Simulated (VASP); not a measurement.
A convergence study with VASP on RuAl (CsCl type): a few settings are varied, all else stays as given below, so the limit is that of these other settings. The cell's lengths are 1 % over those of the tabulated start and one atom is moved, so it is off equilibrium.

```yaml
crystal:
  lattice:
    - [3.01990, 0.00000, 0.00000]
    - [0.00000, 3.01990, 0.00000]
    - [0.00000, 0.00000, 3.01990]
  atoms:
    - { symbol: Al, position: [0.50000, 0.50000, 0.50000] }
    - { symbol: Ru, position: [0.02007, 0.00000, 0.00000] }
```

The numbers are results of PBE GGA, VASP's PBE PAW potentials (set 64) (plane waves; VASP 6.6.1), not measurements. The last row used: 900 eV cut-off, 10×10×10 Γ-centred mesh, first-order Methfessel-Paxton smearing of 0.10 eV, potentials Al Ru_sv.

Energies of different potentials or hybrids have different zeros.

| setting | E (eV/atom) | pressure (GPa) | largest force (eV/Å) | plane waves |
|---|---|---|---|---|
| ENCUT = 300, POTCAR Al Ru_pv | -7.1203 | -3.28 | 0.429 | 341 |
| ENCUT = 400, POTCAR Al Ru_pv | (withheld) | (withheld) | 0.428 | 516 |
| ENCUT = 520, POTCAR Al Ru_pv | -7.1221 | -2.93 | 0.427 | 768 |
| ENCUT = 700, POTCAR Al Ru_pv | -7.1222 | -2.89 | 0.427 | 1189 |
| ENCUT = 900, POTCAR Al Ru_pv | -7.1222 | -2.88 | 0.427 | 1743 |
| ENCUT = 300, POTCAR Al_GW Ru_pv | -7.1283 | -3.43 | 0.428 | 341 |
| ENCUT = 400, POTCAR Al_GW Ru_pv | -7.1271 | -3.51 | 0.427 | 516 |
| ENCUT = 520, POTCAR Al_GW Ru_pv | -7.1279 | -3.07 | 0.426 | 768 |
| ENCUT = 700, POTCAR Al_GW Ru_pv | -7.1281 | -3.04 | 0.426 | 1189 |
| ENCUT = 900, POTCAR Al_GW Ru_pv | -7.1280 | -3.02 | 0.426 | 1743 |
| ENCUT = 300, POTCAR Al_sv_GW Ru_pv | -7.2602 | -25.65 | 0.438 | 341 |
| ENCUT = 400, POTCAR Al_sv_GW Ru_pv | -7.1005 | -13.30 | 0.431 | 516 |
| ENCUT = 700, POTCAR Al_sv_GW Ru_pv | -7.1344 | -3.49 | 0.426 | 1189 |
| ENCUT = 900, POTCAR Al_sv_GW Ru_pv | -7.1346 | -3.06 | 0.426 | 1743 |
| ENCUT = 300, POTCAR Al Ru | -7.1200 | -3.22 | 0.431 | 341 |
| ENCUT = 400, POTCAR Al Ru | (withheld) | (withheld) | (withheld) | 516 |
| ENCUT = 520, POTCAR Al Ru | -7.1228 | -2.87 | 0.429 | 768 |
| ENCUT = 700, POTCAR Al Ru | -7.1229 | -2.84 | 0.429 | 1189 |
| ENCUT = 900, POTCAR Al Ru | -7.1228 | -2.84 | 0.429 | 1743 |
| ENCUT = 300, POTCAR Al Ru_sv | -7.1460 | -8.27 | 0.427 | 341 |
| ENCUT = 400, POTCAR Al Ru_sv | -7.1454 | -3.76 | 0.424 | 516 |
| ENCUT = 520, POTCAR Al Ru_sv | -7.1445 | -3.20 | 0.425 | 768 |
| ENCUT = 700, POTCAR Al Ru_sv | -7.1444 | -3.02 | 0.425 | 1189 |
| ENCUT = 900, POTCAR Al Ru_sv | -7.1444 | -2.96 | 0.425 | 1743 |

**Question.** Some entries are withheld; supply them.

**Answer.** 
- ENCUT = 400, POTCAR Al Ru_pv, E (eV/atom): -7.1211
- ENCUT = 400, POTCAR Al Ru_pv, pressure (GPa): -3.38
- ENCUT = 400, POTCAR Al Ru, E (eV/atom): -7.1224
- ENCUT = 400, POTCAR Al Ru, pressure (GPa): -2.83
- ENCUT = 400, POTCAR Al Ru, largest force (eV/Å): 0.430

Left out are rungs that failed or repeat a setting and relaxations that didn't move; long series are thinned to 24 rows.

The compound is RuAl in the CsCl type structure. The cell was not relaxed at this level, it is distorted from the ideal structure. The electron count is odd and the run is not spin-polarised, which forces a metal.
